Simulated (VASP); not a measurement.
Consider the following.

```
CsCl
1.0
    0.00000     3.82877     3.82877
    3.82877     0.00000     3.82877
    3.82877     3.82877     0.00000
Cs Cl
1 1
Direct
  0.00000   0.00000   0.00000
  0.25000   0.25000   0.25000
```

Method: PBEsol GGA, VASP's PBE PAW potentials (set 64) (plane waves; VASP 6.6.1). Run with 400 eV cut-off, 7×7×7 Γ-centred mesh, tetrahedra with Blöchl corrections, potentials Cs_sv Cl.

Unless said otherwise, spin-orbit coupling is left out, though it shifts the bands of the heavy elements here.

### Question
Tabulate the total density of states (states/eV per cell) against energy (eV; zero at the valence-band maximum or, without a gap, the Fermi level).

### Answer

```
E (eV) | DOS (states/eV)
    -9.95 |  0.00
    -9.59 |  0.00
    -9.35 |  0.00
    -8.99 |  0.00
    -8.75 |  0.00
    -8.39 |  0.00
    -8.15 |  0.00
    -7.79 |  0.00
    -7.55 |  0.00
    -7.19 |  0.00
    -6.95 |  0.00
    -6.59 |  0.00
    -6.35 |  0.00
    -5.99 | ############################## 15.3
    -5.75 | ######################### 12.8
    -5.39 |  0.00
    -5.15 |  0.00
    -4.79 |  0.00
    -4.55 |  0.00
    -4.19 |  0.00
    -3.83 |  0.00
    -3.59 |  0.00
    -3.23 |  0.00
    -2.99 |  0.00
    -2.63 |  0.00
    -2.39 |  0.00
    -2.03 |  0.00
    -1.79 |  0.00
    -1.43 |  0.00
    -1.19 |  0.00
    -0.83 |  0.00
    -0.59 |  0.00
    -0.23 | ##################### 10.9
     0.01 | ############### 7.91
     0.37 |  0.00
     0.61 |  0.00
     0.97 |  0.00
     1.21 |  0.00
     1.57 |  0.00
     1.81 |  0.00
     2.17 |  0.00
     2.53 |  0.00
     2.77 |  0.00
     3.13 |  0.00
     3.37 |  0.00
     3.73 |  0.00
     3.97 |  0.00
     4.33 |  0.00
     4.57 |  0.02
     4.93 |  0.21
     5.17 | # 0.31
     5.53 | # 0.54
     5.77 | # 0.74
     6.13 | ################ 8.14
     6.37 | ## 0.85
     6.73 | ##### 2.41
     6.97 | ### 1.71
     7.33 | ## 0.78
     7.57 | ###### 2.92
     7.93 | ########## 5.18
```
Within 2 eV below the valence-band maximum the largest weight inside VASP's projection spheres is Cl p.

The structure was generated: CsCl was put into the zinc blende type (F-43m), which need not be its known phase. It was relaxed first, which changed the volume by -12 %.
